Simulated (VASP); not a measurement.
Level of theory: PBEsol GGA with spin-orbit coupling, VASP's PBE PAW potentials (set 64) (plane waves; VASP).

VASP ran on this input.

File KPOINTS:
```
Regular mesh
0
G
6 6 5
```

### POSCAR
```
SrPd
1
    2.0832160000    -5.5551570000     0.0000000000
    2.0832160000     5.5551570000     0.0000000000
    0.0000000000     0.0000000000     4.4304990000
Sr Pd
2 2
Direct
  0.8606900000   0.1393100000   0.7500000000
  0.1393100000   0.8606900000   0.2500000000
  0.5705900000   0.4294100000   0.7500000000
  0.4294100000   0.5705900000   0.2500000000
```

**INCAR**
```
SYSTEM = SrPd
PREC = Accurate; ENCUT = 300; LREAL = .False.
LASPH = .True.
EDIFF = 1E-6; NELM = 100; ALGO = Normal
LMAXMIX = 4
ISMEAR = -1; SIGMA = 0.136
GGA = PS; GGA_COMPAT = .False.
MAGMOM = 0.0 0.0 0.0 0.0 0.0 0.0 0.0 0.0 0.0 0.0 0.0 0.0
LSORBIT = .True.; LNONCOLLINEAR = .True.
ISIF = 2
LWAVE = .False.; LCHARG = .False.; LORBIT = 11
```

POTCAR, in this order: Sr_sv Pd (PBE.64 set). Program: vasp_ncl.

The run wrote:

OUTCAR:
```
 ion  position               nearest neighbor table
   1  0.861  0.139  0.750-   3 3.13   3 3.13   4 3.14   4 3.14   4 3.14   4 3.14   3 3.22   2 3.81
                             2 3.81   2 3.91   2 3.91   2 3.91   2 3.91
   2  0.139  0.861  0.250-   4 3.13   4 3.13   3 3.14   3 3.14   3 3.14   3 3.14   4 3.22   1 3.81
                             1 3.81   1 3.91   1 3.91   1 3.91   1 3.91
   3  0.571  0.429  0.750-   4 2.71   4 2.71   1 3.13   1 3.13   2 3.14   2 3.14   2 3.14   2 3.14
                             1 3.22
   4  0.429  0.571  0.250-   3 2.71   3 2.71   2 3.13   2 3.13   1 3.14   1 3.14   1 3.14   1 3.14
                             2 3.22
  LATTYP: Found a base centered orthorhombic cell.
 ALAT       =     4.1664320000
 B/A-ratio  =     2.6666255444
 C/A-ratio  =     1.0633796495
 Subroutine PRICEL returns:
 Original cell was already a primitive cell.
 Subroutine GETGRP returns: Found  8 space group operations
The static configuration has the point symmetry C_2h.
 The point group associated with its full space group is D_2h.
The dynamic configuration has the point symmetry C_2h.
The overall configuration has the point symmetry C_2h.
 Subroutine INISYM returns: Found  8 space group operations
 Subroutine IBZKPT returns following result:
 Found     39 irreducible k-points:

 Following reciprocal coordinates:
            Coordinates               Weight
  0.000000  0.000000  0.000000      1.000000
  0.166667  0.000000  0.000000      4.000000
  0.333333  0.000000  0.000000      4.000000
  0.500000  0.000000  0.000000      2.000000
  0.166667  0.166667  0.000000      2.000000
  0.333333  0.166667  0.000000      4.000000
  0.500000  0.166667  0.000000      4.000000
 -0.333333  0.166667  0.000000      4.000000
 -0.166667  0.166667  0.000000      2.000000
  0.333333  0.333333  0.000000      2.000000
  0.500000  0.333333  0.000000      4.000000
 -0.333333  0.333333  0.000000      2.000000
  0.500000  0.500000  0.000000      1.000000
  0.000000  0.000000  0.200000      2.000000
  0.166667  0.000000  0.200000      8.000000
  0.333333  0.000000  0.200000      8.000000
  0.500000  0.000000  0.200000      4.000000
  0.166667  0.166667  0.200000      4.000000
  0.333333  0.166667  0.200000      8.000000
  0.500000  0.166667  0.200000      8.000000
 -0.333333  0.166667  0.200000      8.000000
 -0.166667  0.166667  0.200000      4.000000
  0.333333  0.333333  0.200000      4.000000
  0.500000  0.333333  0.200000      8.000000
 -0.333333  0.333333  0.200000      4.000000
  0.500000  0.500000  0.200000      2.000000
  0.000000  0.000000  0.400000      2.000000
  0.166667  0.000000  0.400000      8.000000
  0.333333  0.000000  0.400000      8.000000
  0.500000  0.000000  0.400000      4.000000
  0.166667  0.166667  0.400000      4.000000
  0.333333  0.166667  0.400000      8.000000
  0.500000  0.166667  0.400000      8.000000
 -0.333333  0.166667  0.400000      8.000000
 -0.166667  0.166667  0.400000      4.000000
  0.333333  0.333333  0.400000      4.000000
  0.500000  0.333333  0.400000      8.000000
 -0.333333  0.333333  0.400000      4.000000
  0.500000  0.500000  0.400000      2.000000
   k-points           NKPTS =     39   k-points in BZ     NKDIM =     39   number of bands    NBANDS=     48
   number of dos      NEDOS =    301   number of ions     NIONS =      4
   total plane-waves  NPLWV =  36288
   dimension x,y,z NGX =    36 NGY =   36 NGZ =   28
   dimension x,y,z NGXF=    72 NGYF=   72 NGZF=   56
   ions per type =               2   2
   PREC   = accura    normal or accurate (medium, high low for compatibility)
   ISTART =      0    job   : 0-new  1-cont  2-samecut
   ICHARG =      2    charge: 1-file 2-atom 10-const
   ISPIN  =      1    spin polarized calculation?
...
```

OSZICAR:
```
       N       E                     dE             d eps       ncg     rms          rms(c)
DAV:   1     0.203093471421E+03    0.20309E+03   -0.14428E+04  3744   0.102E+03
DAV:   2    -0.179251342227E+01   -0.20489E+03   -0.19407E+03  4160   0.287E+02
DAV:   3    -0.176721407126E+02   -0.15880E+02   -0.15593E+02  5696   0.597E+01
DAV:   4    -0.184300178496E+02   -0.75788E+00   -0.75552E+00  5456   0.120E+01
DAV:   5    -0.184555847302E+02   -0.25567E-01   -0.25564E-01  5352   0.197E+00    0.397E+01
DAV:   6    -0.181499638159E+02    0.30562E+00   -0.11611E+00  4192   0.715E+00    0.219E+01
DAV:   7    -0.180748941241E+02    0.75070E-01   -0.36693E-01  4864   0.337E+00    0.139E+01
DAV:   8    -0.180461634833E+02    0.28731E-01   -0.14830E-01  5272   0.261E+00    0.945E-01
DAV:   9    -0.180463136190E+02   -0.15014E-03   -0.15028E-02  4608   0.601E-01    0.427E-01
DAV:  10    -0.180460159158E+02    0.29770E-03   -0.31377E-03  4752   0.351E-01    0.129E-01
DAV:  11    -0.180460698435E+02   -0.53928E-04   -0.17359E-04  4688   0.801E-02    0.700E-02
DAV:  12    -0.180460890018E+02   -0.19158E-04   -0.41873E-05  4688   0.419E-02    0.130E-02
DAV:  13    -0.180460891367E+02   -0.13495E-06   -0.42796E-06  4632   0.113E-02
   1 F= -.18046089E+02 E0= -.18007896E+02  d E =-.763871E-01  mag=    -0.0000    -0.0000     0.0000
```

**OUTCAR**
```
------------------------ aborting loop because EDIFF is reached ----------------------------------------
  FORCE on cell =-STRESS in cart. coord.  units (eV):
  Direction    XX          YY          ZZ          XY          YZ          ZX
  --------------------------------------------------------------------------------------
  Total        0.6710288      0.6590584      0.9170069      0.0000000     -0.0000000      0.0000000
  in kB       10.4842764     10.2972486     14.3274834      0.0000000     -0.0000000      0.0000000
  external PRESSURE =      11.7030028 kB  Pullay stress =       0.0000000 kB
  volume of cell :      102.54
      direct lattice vectors                 reciprocal lattice vectors
     2.083216000 -5.555157000  0.000000000     0.240013518 -0.090006457  0.000000000
     2.083216000  5.555157000  0.000000000     0.240013518  0.090006457  0.000000000
     0.000000000  0.000000000  4.430499000     0.000000000  0.000000000  0.225708210
 POSITION                                       TOTAL-FORCE (eV/Angst)
 -----------------------------------------------------------------------------------
      2.08322     -4.00738      3.32287         0.000000      0.091612      0.000000
      2.08322      4.00738      1.10762         0.000000     -0.091612      0.000000
      2.08322     -0.78428      3.32287         0.000000     -0.044237      0.000000
      2.08322      0.78428      1.10762         0.000000      0.044237      0.000000
 -----------------------------------------------------------------------------------
    total drift:                               -0.000000     -0.000000     -0.000000
  FREE ENERGIE OF THE ION-ELECTRON SYSTEM (eV)
  ---------------------------------------------------
  free  energy   TOTEN  =       -18.0460891367 eV

  energy  without entropy=      -17.9697020438  energy(sigma->0) =      -18.00789559

 total charge

# of ion       s       p       d       tot
------------------------------------------
    1        2.049   5.727   0.241   8.018
    2        2.049   5.727   0.241   8.018
    3        0.592   0.227   8.609   9.428
    4        0.592   0.227   8.609   9.428
--------------------------------------------------
tot          5.282  11.908  17.701  34.892

 magnetization (x)

# of ion       s       p       d       tot
------------------------------------------
    1        0.000   0.000   0.000   0.000
    2        0.000   0.000   0.000   0.000
    3        0.000   0.000   0.000   0.000
    4        0.000   0.000   0.000   0.000
--------------------------------------------------
tot          0.000   0.000   0.000   0.000

 magnetization (y)

# of ion       s       p       d       tot
------------------------------------------
    1        0.000   0.000   0.000   0.000
    2        0.000   0.000   0.000   0.000
    3        0.000   0.000   0.000   0.000
    4        0.000   0.000   0.000   0.000
--------------------------------------------------
tot          0.000   0.000   0.000   0.000

 magnetization (z)

# of ion       s       p       d       tot
------------------------------------------
    1        0.000   0.000   0.000   0.000
    2        0.000   0.000   0.000   0.000
    3        0.000   0.000   0.000   0.000
    4        0.000   0.000   0.000   0.000
--------------------------------------------------
tot          0.000   0.000   0.000   0.000

 Ion:    1  E_soc:     -0.1796348

 Ion:    2  E_soc:     -0.1796348

 Ion:    3  E_soc:     -0.0596289

 Ion:    4  E_soc:     -0.0596289
```
(Selected blocks of OUTCAR.)

At this cut-off the stress carries a Pulay error, which pulls relaxed volumes low.

The structure comes from a computed database's SrPd entry (Cmcm); how it stands against other phases isn't given here. The cell was not relaxed at this level. The run is one of a series of settings (GGA_COMPAT = .FALSE., LNONCOLLINEAR = .TRUE., LSORBIT = .TRUE., MAGMOM = 0.0 0.0 0.0 0.0 0.0 0.0 0.0 0.0 0.0 0.0 0.0 0.0, program vasp_ncl against the base run), some of them coarse on purpose.
